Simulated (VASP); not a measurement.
```xyz
2
Lattice="1.8512 -3.2040 0.0000 1.8512 3.2040 0.0000 0.0000 0.0000 5.8826" Properties=species:S:1:pos:R:3 pbc="T T T"
Y      1.8512     1.0680     1.4707
Y      1.9190    -1.0680     4.4120
```

All values below come from PBE GGA, VASP's PBE PAW potentials (set 64) (plane waves; VASP 6.6.1). Run with 400 eV cut-off, 10×10×6 Γ-centred mesh, first-order Methfessel-Paxton smearing of 0.10 eV, potentials Y_sv.

### Question
Which forces act on the atoms, in eV/Å?

### Answer

| atom | Fx | Fy | Fz |
|---|---|---|---|
| Y1 | 0.078 | -0.004 | 0.000 |
| Y2 | -0.078 | 0.004 | 0.000 |

### Question
Give the stress tensor in GPa (positive for a compressed cell).

### Answer

```
-1.91  -0.17   0.00
-0.17  -1.88   0.00
 0.00   0.00  -3.45
```
The pressure is its mean diagonal, -2.41 GPa.

The compound is Y in the hcp structure. The cell was not relaxed at this level, atoms are displaced from their ideal sites.
